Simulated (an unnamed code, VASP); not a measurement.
One calculation of TeWSe, two programs

Contents of INCAR:

```
SYSTEM = TeWSe
PREC = Accurate
ENCUT = 520
EDIFF = 1E-6
ISMEAR = 0
SIGMA = 0.04
LREAL = .False.
LASPH = .True.
NELM = 100
ALGO = Fast
ISIF = 2
LWAVE = .False.
LCHARG = .False.
LDIPOL = .True.
IDIPOL = 3
DIPOL = 0.5 0.5 0.630
GGA = PS
IVDW = 13
NBANDS = 20
```

Contents of KPOINTS:

```
Automatic mesh
0
Gamma
  12 12 1
  0 0 0
```

The input POSCAR:

```
TeWSe
1.0
    3.4112733953      0.0000000000      0.0000000000
   -1.7056366976      2.9542494195      0.0000000000
    0.0000000000      0.0000000000     25.3200000000
Se W Te
1 1 1
Direct
    0.3333333333      0.6666666667      0.5633587264
    0.0000000000      0.0000000000      0.6267133820
    0.3333333333      0.6666666667      0.6998261023
```

Input for the unnamed code:

```yaml
crystal:
  lattice:
    - [3.4112733953, 0.0, 0.0]
    - [-1.7056366976, 2.9542494195, 0.0]
    - [0.0, 0.0, 25.32]
  atoms:
    - { symbol: Se, position: [0.3333333333, 0.6666666667, 0.5633587264] }
    - { symbol: W, position: [0.0, 0.0, 0.626713382] }
    - { symbol: Te, position: [0.3333333333, 0.6666666667, 0.6998261023] }
basis:
  ecutwfc: 420
kpoints:
  mp_grid: { grid: [12, 12, 1] }
hamiltonian:
  xc: pbesol
  dispersion: d4
  pseudopotentials: { kind: paw, paw: { folder: soft_1 } }
scf:
  occupations: { method: gaussian, width: 0.04 }
  n_extra_bands: 7
  max_iter: 160
output:
  forces: true
  eigenvalues: true
  write_density: true
  write_potential: true
  elf: true
  volumetric_format: npy
efield:
  axis: 3
  dipole_correction: true
```

Alike in both runs: task single point; functional PBEsol; dispersion D4; k mesh 12 × 12 × 1; occupations gaussian, width 0.04 eV; no spin polarisation.

```csv
,VASP,unnamed code
version,VASP 6.6.1,unnamed code
potentials or method,"VASP PAW PBE potentials, release 64 (Se, W_sv, Te)","scalar-relativistic, plane waves, PAW"
plane-wave cutoff (eV),520,420
valence electrons in the cell,26,46
```

```tsv
	VASP	unnamed code	unnamed code less VASP
gap on the k mesh at the Fermi level (eV)	1.37	1.38	+0.005
least direct gap on the mesh (eV)	1.37	1.38	+0.005
rms of the force components (eV/Å)	0.028	0.007	-0.0210
```

Atom by atom the forces differ by 0.021 eV/Å (rms over components). The two sets of potentials don't hold the same shells in valence. The unnamed code warned: «pseudo_functional_mismatch».

Caveats: the PAW data sets were made with another functional, which shifts forces and pressure a little (VASP); spin-orbit coupling is left out, which moves the levels of the heavy elements.

Time and hardware:

- unnamed code: 6.5 s of wall time on 2 threads of an Intel Xeon 6975P-C (Granite Rapids), started by `dft run input.yaml --threads 2 --pin off --max-ram 5120MiB --backend cpu --events-out ev --progress --plain --runs-dir out`.

Each time is that of a single run on a shared host, so it is rough. A time includes anything else that the run computed. The unnamed code was a development build. These times show the scale of the cost.
